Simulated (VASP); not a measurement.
# SnO2 in VASP: a series of runs, part 2 of 2

VASP 6.6.1. The steps go on from the part before.

### Step 3. Single point, PBE0

Contents of POSCAR:

```
SnO2
1.0
    3.1913106965      0.0000000000      0.0000000000
   -1.5956553482      2.7637561345      0.0000000000
    0.0000000000      0.0000000000     27.2000000000
Sn O
1 2
Direct
    0.0000000000      0.0000000000      0.5000000000
    0.3333333333      0.6666666667      0.5369635201
    0.6666666667      0.3333333333      0.4630364799
```

Contents of INCAR.step1:

```
PREC = Accurate ; ENCUT = 520
EDIFF = 1E-5 ; ISMEAR = 0
SIGMA = 0.01 ; LREAL = False
LASPH = True ; NELM = 80
ALGO = Normal ; ISIF = 2
LWAVE = True ; LDIPOL = True
IDIPOL = 3 ; DIPOL = 0.5 0.5 0.500
NBANDS = 20 ; GGA = PE
LUSENCCL = False
```

Contents of INCAR.step2:

```
PREC = Accurate ; ENCUT = 520
EDIFF = 1E-6 ; ISMEAR = 0
SIGMA = 0.01 ; LREAL = False
LASPH = True ; NELM = 80
ALGO = Normal ; ISIF = 2
LWAVE = False ; LCHARG = True
LDIPOL = True ; IDIPOL = 3
DIPOL = 0.5 0.5 0.500 ; GGA = PE
LHFCALC = True ; AEXX = 0.25
PRECFOCK = Normal ; LELF = True
LVHAR = True ; LVACPOTAV = True
NBANDS = 20 ; ISTART = 1
LUSENCCL = False
```

Contents of KPOINTS:

```
Automatic mesh
0
Gamma
  6 6 1
```

Potentials or basis: VASP PAW PBE potentials, release 64 (Sn_d, O).

Command:

```bash
> cat potpaw_PBE.64/Sn_d/POTCAR potpaw_PBE.64/O/POTCAR > POTCAR
> cp INCAR.step1 INCAR
> mpirun -np 1 vasp_std > vasp.out
> cp INCAR.step2 INCAR
> mpirun -np 1 vasp_std > vasp.out
```

OUTCAR:

```text
PREC = Accurate
   ENCUT = 520
   EDIFF = 1E-6
   ISMEAR = 0
   LREAL = False
   LASPH = True
   NELM = 80
   ISIF = 2
   GGA = PE
   LHFCALC = True
   AEXX = 0.25
   PRECFOCK = Normal
   ISTART = 1

 ion  position               nearest neighbor table
   1  0.000  0.000  0.500-   2 2.10   3 2.10   2 2.10   3 2.10   3 2.10   2 2.10
   2  0.333  0.667  0.537-   1 2.10   1 2.10   1 2.10
   3  0.667  0.333  0.463-   1 2.10   1 2.10   1 2.10

  LATTYP: Found a hexagonal cell.
 ALAT       =     3.1913106965
 C/A-ratio  =     8.5231438073

  Lattice vectors:

 A1 = (   3.1913106965,   0.0000000000,   0.0000000000)
 A2 = (  -1.5956553482,   2.7637561345,   0.0000000000)
 A3 = (   0.0000000000,   0.0000000000,  27.2000000000)

Analysis of symmetry for initial positions (statically):
=====================================================================
 Subroutine PRICEL returns:
 Original cell was already a primitive cell.

 Routine SETGRP: Setting up the symmetry group for a
 hexagonal supercell.

 Subroutine GETGRP returns: Found 12 space group operations
 (whereof 12 operations were pure point group operations)
 out of a pool of 24 trial point group operations.

The static configuration has the point symmetry D_3d.

Analysis of symmetry for dynamics (positions and initial velocities):
=====================================================================
 Subroutine PRICEL returns:
 Original cell was already a primitive cell.

 Routine SETGRP: Setting up the symmetry group for a
 hexagonal supercell.

 Subroutine GETGRP returns: Found 12 space group operations
 (whereof 12 operations were pure point group operations)
 out of a pool of 24 trial point group operations.

The dynamic configuration has the point symmetry D_3d.

 Subroutine INISYM returns: Found 12 space group operations
 (whereof 12 operations are pure point group operations),
 and found     1 'primitive' translations

[... 108 lines left out ...]
   NKREDY  =     1    reduce k-point grid by
   NKREDZ  =     1    reduce k-point grid by
   AEXX    =    0.2500 exact exchange contribution
   HFSCREEN=    0.0000 screening length (either q_TF or 0.3 A-1)
   HFSCREENC=   0.0000 screening length for correlation (either q_TF or 0.3 A-1)
   ENCUTFOCK=  -1.0 apply spherical cutoff to Coloumb kernel
   IVDW    =     0    specifies the selected vdW correction
   LEPSILON=     F    determine dielectric tensor
   LRPA    =     F    only Hartree local field effects (RPA)
 non-spin polarized calculation
 Gauss-broadening in eV      SIGMA  =   0.01
  energy-cutoff  :      520.00
  volume of cell :      239.90
 maximum number of plane-waves:      6522
 NGX is ok and might be reduce to    24
  NGX = 18; NGY = 18; NGZ =160

 number of electron      25.9999991 magnetization

 dipolmoment           0.000000      0.000000      0.000000 electrons x Angstroem

 Free energy of the ion-electron system (eV)
  ---------------------------------------------------
  ext. energy  EPLUGINS =         0.00000000
  ---------------------------------------------------
  free energy    TOTEN  =       -24.65512144 eV

  energy without entropy =      -24.65512144  energy(sigma->0) =      -24.65512144

 E-fermi :  -7.8933     XC(G=0):  -1.5899

 val. band max:       -7.9703436353   @ k =   0.3333   0.1667   0.0000
 cond. band min:      -2.7952098306   @ k =   0.0000   0.0000   0.0000
 fundamental gap:      5.1751338047
 Fermi energy:        -7.8933494669

 k-point     1 :       0.0000    0.0000    0.0000
  band No.  band energies     occupation
      1     -29.2159      2.00000
      2     -28.9280      2.00000
      3     -28.9280      2.00000
      4     -28.6729      2.00000
      5     -28.6729      2.00000
      6     -27.3098      2.00000
[... 150 lines left out ...]
     19       7.4266      0.00000
     20       7.4266      0.00000

------------------------ aborting loop because EDIFF is reached ----------------------------------------

 vacuum level on the upper side and lower side of the slab       (xc-potential included)        -0.025        -0.025

  FORCE on cell =-STRESS in cart. coord.  units (eV):
  Direction    XX          YY          ZZ          XY          YZ          ZX
  --------------------------------------------------------------------------------------
  -------------------------------------------------------------------------------------
  Total       -0.6697245     -0.6697245     -0.8563610     -0.0000000      0.0000000      0.0000000
  in kB       -4.4726928     -4.4726928     -5.7191274     -0.0000000      0.0000000      0.0000000
  external PRESSURE =      -4.8881710 kB  Pullay stress =       0.0000000 kB

 VOLUME and BASIS-vectors are now :
 -----------------------------------------------------------------------------
  energy-cutoff  :      520.00
  volume of cell :      239.90
      direct lattice vectors                 reciprocal lattice vectors
     3.191310696  0.000000000  0.000000000     0.313350875  0.180913212 -0.000000000
    -1.595655348  2.763756134  0.000000000     0.000000000  0.361826424  0.000000000
     0.000000000  0.000000000 27.200000000     0.000000000 -0.000000000  0.036764706

 POSITION                                       TOTAL-FORCE (eV/Angst)
 -----------------------------------------------------------------------------------
      0.00000      0.00000     13.60000        -0.000000     -0.000000      0.000000
     -0.00000      1.84250     14.60541         0.000000      0.000000     -0.392671
      1.59566      0.92125     12.59459        -0.000000     -0.000000      0.392671
 -----------------------------------------------------------------------------------
    total drift:                               -0.000001     -0.000002     -0.000001

  FREE ENERGIE OF THE ION-ELECTRON SYSTEM (eV)
  ---------------------------------------------------
  free  energy   TOTEN  =       -24.6551214433 eV

  energy  without entropy=      -24.6551214433  energy(sigma->0) =      -24.65512144

 vacuum level on the upper side and lower side of the slab         2.075         2.075
```

OUTCAR.step1:

```text
PREC = Accurate
   ENCUT = 520
   EDIFF = 1E-5
   ISMEAR = 0
   LREAL = False
   LASPH = True
   NELM = 80
   ISIF = 2
   GGA = PE

[... 368 lines left out ...]
     -0.00000      1.84250     14.60541         0.000000     -0.000000      0.371623
      1.59566      0.92125     12.59459        -0.000000      0.000000     -0.371623
 -----------------------------------------------------------------------------------
    total drift:                                0.000000      0.000000     -0.000000

  FREE ENERGIE OF THE ION-ELECTRON SYSTEM (eV)
  ---------------------------------------------------
  free  energy   TOTEN  =       -18.1569868381 eV

  energy  without entropy=      -18.1569868381  energy(sigma->0) =      -18.15698684

 vacuum level on the upper side and lower side of the slab         2.066         2.066
```

Wall time 7.2 min (1 × NVIDIA H100 80GB with 1 thread of Intel Xeon Platinum 8481C at 2.70GHz (Sapphire Rapids), shared host); peak memory 1.4 GiB.

Results:

```
Free energy                            : -24.6551 eV
Largest force                          : 0.393 eV/Å
Band gap on the k mesh                 : 5.18 eV (least direct gap 5.74 eV)
Ionisation potential of the upper face : 10.05 eV
```

Forces on the atoms (eV/Å):
```
Sn   0.000  0.000  0.000
O    0.000  0.000 -0.393
O    0.000  0.000  0.393
```

Levels at points of the mesh, in eV from the valence-band top:
| k point | band 9 | band 10 | band 11 | band 12 | band 13 | band 14 | band 15 | band 16 | band 17 | band 18 |
| --- | --- | --- | --- | --- | --- | --- | --- | --- | --- | --- |
| (0.00, 0.00, 0.00) | -1.05 | -1.05 | -0.59 | -0.56 | -0.56 | 5.18 | 8.40 | 10.04 | 10.12 | 10.36 |
| (0.50, 0.00, 0.00) | -4.40 | -2.96 | -1.25 | -0.18 | -0.13 | 8.38 | 10.23 | 13.49 | 14.06 | 14.83 |

Caveat: the PAW data sets were made with another functional, which shifts forces and pressure a little; spin-orbit coupling is left out, which moves the levels of the heavy elements.
